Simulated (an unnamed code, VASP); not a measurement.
# Two plane-wave programs on AlCl

File INCAR:

```
PREC = Accurate
ENCUT = 600
EDIFF = 1E-6
ISMEAR = -1
SIGMA = 0.05
LREAL = False
LASPH = True
NELM = 80
ALGO = Normal
ISIF = 3
LWAVE = False
LCHARG = False
GGA = PE
IBRION = 2
NSW = 40
EDIFFG = -0.005
```

Contents of KPOINTS:

```
Automatic mesh
0
Gamma
  8 8 8
```

File POSCAR:

```
AlCl
1.0
    0.0000000000      2.8486347600      2.8486347600
    2.8486347600      0.0000000000      2.8486347600
    2.8486347600      2.8486347600      0.0000000000
Al Cl
1 1
Direct
    0.5000000000      0.5000000000      0.5000000000
    0.0000000000      0.0000000000      0.0000000000
```

The input input.yaml:

```yaml
crystal:
  lattice:
    - [0.0, 2.84863476, 2.84863476]
    - [2.84863476, 0.0, 2.84863476]
    - [2.84863476, 2.84863476, 0.0]
  atoms:
    - { symbol: Al, position: [0.5, 0.5, 0.5] }
    - { symbol: Cl, position: [0.0, 0.0, 0.0] }
hamiltonian:
  xc: pbe
  pseudopotentials: { kind: paw }
kpoints:
  mp_grid: { grid: [8, 8, 8] }
scf:
  occupations: { method: fermi_dirac, width: 0.05 }
output:
  forces: true
  stress: true
  eigenvalues: true
relax:
  f_tol: 0.01
  max_steps: 40
  cell: { stress_tol: 0.05 }
```

The cell was built by a generator and needn't be a form met in nature.

Alike in both runs: task relaxation of cell and atoms; functional PBE; k mesh 8 × 8 × 8; occupations fermi-dirac, width 0.05 eV; no spin polarisation.

|  | VASP | unnamed code |
| --- | --- | --- |
| version | VASP 6.6.1 | unnamed code |
| potentials or method | VASP PAW PBE potentials, release 64 (Al, Cl) | unnamed-code PAW |
| plane-wave cutoff (eV) | 600 | 420 |
| valence electrons in the cell | 10 | 10 |

```tsv
	VASP	unnamed code	unnamed code less VASP
gap on the k mesh at the Fermi level, each at its own relaxed structure (eV)	0.61	0.61	-0.003
relaxed volume (Å³/atom)	28.23	28.23	+0.002
relaxed cell length with the largest relative difference (Å)	4.306	4.306	+0.0001
energy change over the relaxation (meV/atom)	-79	-79	-0.1
```

Caveats: the volume moved by over 15 %; the plane-wave basis is chosen anew once the cell has moved, so the energies of steps on either side of that aren't comparable (unnamed code). Expect the measured gap to be larger: semilocal functionals such as PBE lack the derivative discontinuity. A k mesh can miss the band edges.

Cost of the runs:

- unnamed code: 3.2 s of wall time on 2 threads of an Arm Neoverse V1, started by `dft run input.yaml --threads 2 --pin off --max-ram 5632MiB --backend cpu --events-out ev --progress --plain --runs-dir out`.

Each time is that of a single run on a host shared with other jobs, which can slow it. The unnamed code's time covers its whole relaxation, of 5 steps. The unnamed code was a development build. These times show the scale of the cost.
